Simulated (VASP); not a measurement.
These are PBE GGA, VASP's PBE PAW potentials (set 64) (plane waves; VASP) values and carry that method's errors.

VASP ran on this input.

File KPOINTS:
```
Regular mesh
0
Gamma
  4 8 1
0 0 0
```

POSCAR:
```
PbO2(110) slab
7.1889430
  1.0000000316   0.0000000000   0.0000000000
  0.0000000000   0.4795779900   0.0000000000
  0.0000000000   0.0000000000   4.1384281211
O Pb
16 8
direct
  0.2500000000   0.0000000000   0.2736187826
  0.7500000000   0.0000000000   0.3923143528
  0.5648086224   0.5000000000   0.3177087238
  0.9351913776   0.5000000000   0.3177087238
  0.2500000000   0.0000000000   0.3661949648
  0.2500000000   0.0000000000   0.5140665547
  0.0568749902   0.5000000000   0.4395369983
  0.4431250098   0.5000000000   0.4395369983
  0.7500000000   0.0000000000   0.4859334453
  0.7500000000   0.0000000000   0.6338050352
  0.5568749902   0.5000000000   0.5604630017
  0.9431250098   0.5000000000   0.5604630017
  0.2500000000   0.0000000000   0.6076856472
  0.0648086224   0.5000000000   0.6822912762
  0.4351913776   0.5000000000   0.6822912762
  0.7500000000   0.0000000000   0.7263812174
  0.7500000000   0.0000000000   0.3215383823
  0.2500000000   0.5000000000   0.3162984861
  0.2500000000   0.0000000000   0.4395195246
  0.7500000000   0.5000000000   0.4400830989
  0.7500000000   0.0000000000   0.5604804754
  0.2500000000   0.5000000000   0.5599169011
  0.2500000000   0.0000000000   0.6784616177
  0.7500000000   0.5000000000   0.6837015139
```

**INCAR**
```
SYSTEM = PbO2(110) slab
PREC = Normal
ENCUT = 450
EDIFF = 1E-6
NELM = 100
ALGO = Normal
LREAL = Auto
LASPH = .TRUE.
ISMEAR = 1
SIGMA = 0.1
GGA = PE
LMAXMIX = 4
LWAVE = .FALSE.
LCHARG = .FALSE.
NELMIN = 4
LDIPOL = .TRUE.
IDIPOL = 3
DIPOL = 0.5 0.5 0.5
LVHAR = .TRUE.
LORBIT = 11
```

POTCAR, in this order: O Pb_d (PBE.64 set). Program: vasp_std. Read from the step before: WAVECAR.

The resulting files:

File OSZICAR:
```
       N       E                     dE             d eps       ncg     rms          rms(c)
DAV:   1    -0.125559931803E+03   -0.12556E+03   -0.76078E-06  3436   0.202E-02    0.184E-03
DAV:   2    -0.125559931423E+03    0.38042E-06   -0.95507E-07  2592   0.130E-02    0.124E-03
DAV:   3    -0.125559931379E+03    0.43547E-07   -0.52307E-07  2316   0.382E-03    0.712E-04
DAV:   4    -0.125559931352E+03    0.26546E-07   -0.22232E-07  2352   0.323E-03
   1 F= -.12555993E+03 E0= -.12556474E+03  d E =0.144191E-01
```

**OUTCAR**
```
------------------------ aborting loop because EDIFF is reached ----------------------------------------
  FORCE on cell =-STRESS in cart. coord.  units (eV):
  Direction    XX          YY          ZZ          XY          YZ          ZX
  --------------------------------------------------------------------------------------
  Total        1.2782717     -7.0493932      0.0390034      0.0000000      0.0000000      0.0000000
  in kB        2.7774354    -15.3169581      0.0847468      0.0000000      0.0000000      0.0000000
  external PRESSURE =      -4.1515920 kB  Pullay stress =       0.0000000 kB
  volume of cell :      737.38
      direct lattice vectors                 reciprocal lattice vectors
     7.188943227  0.000000000  0.000000000     0.139102503  0.000000000  0.000000000
     0.000000000  3.447658834  0.000000000     0.000000000  0.290051901  0.000000000
     0.000000000  0.000000000 29.750923872     0.000000000  0.000000000  0.033612402
 POSITION                                       TOTAL-FORCE (eV/Angst)
 -----------------------------------------------------------------------------------
      1.79724      0.00000      8.14041         0.000000      0.000000     -0.026259
      5.39171      0.00000     11.67171         0.000000      0.000000      0.732983
      4.06038      1.72383      9.45213        -0.126365      0.000000     -0.403044
      6.72304      1.72383      9.45213         0.126365      0.000000     -0.403044
      1.79724      0.00000     10.89464         0.000000      0.000000     -0.165408
      1.79724      0.00000     15.29395         0.000000      0.000000     -0.000777
      0.40887      1.72383     13.07663        -0.117039      0.000000      0.052517
      3.18560      1.72383     13.07663         0.117039      0.000000      0.052517
      5.39171      0.00000     14.45697         0.000000      0.000000      0.000777
      5.39171      0.00000     18.85629         0.000000      0.000000      0.165408
      4.00334      1.72383     16.67429        -0.117039      0.000000     -0.052517
      6.78007      1.72383     16.67429         0.117039      0.000000     -0.052517
      1.79724      0.00000     18.07921         0.000000      0.000000     -0.732983
      0.46591      1.72383     20.29880        -0.126365      0.000000      0.403044
      3.12857      1.72383     20.29880         0.126365     -0.000000      0.403044
      5.39171      0.00000     21.61051         0.000000      0.000000      0.026259
      5.39171      0.00000      9.56606         0.000000      0.000000      0.216219
      1.79724      1.72383      9.41017         0.000000     -0.000000      0.075000
      1.79724      0.00000     13.07611         0.000000      0.000000     -0.197493
      5.39171      1.72383     13.09288         0.000000      0.000000      0.043080
      5.39171      0.00000     16.67481         0.000000      0.000000      0.197493
      1.79724      1.72383     16.65805         0.000000      0.000000     -0.043080
      1.79724      0.00000     20.18486         0.000000      0.000000     -0.216219
      5.39171      1.72383     20.34075         0.000000      0.000000     -0.075000
 -----------------------------------------------------------------------------------
    total drift:                                0.000000     -0.000000      0.000000
  FREE ENERGIE OF THE ION-ELECTRON SYSTEM (eV)
  ---------------------------------------------------
  free  energy   TOTEN  =      -125.5599313524 eV

  energy  without entropy=     -125.5743504760  energy(sigma->0) =     -125.56473773

 total charge

# of ion       s       p       d       tot
------------------------------------------
    1        1.602   3.291   0.000   4.893
    2        1.587   3.394   0.000   4.981
    3        1.597   3.351   0.000   4.948
    4        1.597   3.351   0.000   4.948
    5        1.593   3.345   0.000   4.938
    6        1.590   3.371   0.000   4.960
    7        1.590   3.368   0.000   4.958
    8        1.590   3.368   0.000   4.958
    9        1.590   3.371   0.000   4.960
   10        1.593   3.345   0.000   4.938
   11        1.590   3.368   0.000   4.958
   12        1.590   3.368   0.000   4.958
   13        1.587   3.394   0.000   4.981
   14        1.597   3.351   0.000   4.948
   15        1.597   3.351   0.000   4.948
   16        1.602   3.291   0.000   4.893
   17        1.101   0.755   9.985  11.840
   18        1.079   0.733   9.993  11.805
   19        1.055   0.735  10.009  11.798
   20        1.054   0.728  10.006  11.788
   21        1.055   0.735  10.009  11.798
   22        1.054   0.728  10.006  11.788
   23        1.101   0.755   9.985  11.840
   24        1.079   0.733   9.993  11.805
--------------------------------------------------
tot         34.067  59.580  79.985 173.632
```
(Selected blocks of OUTCAR.)

The run did not end as a converged relaxation.  At this cut-off the stress carries a Pulay error, which pulls relaxed volumes low.

The cell is a thin slab with vacuum, built from PbO2 (rutile): (110) face.
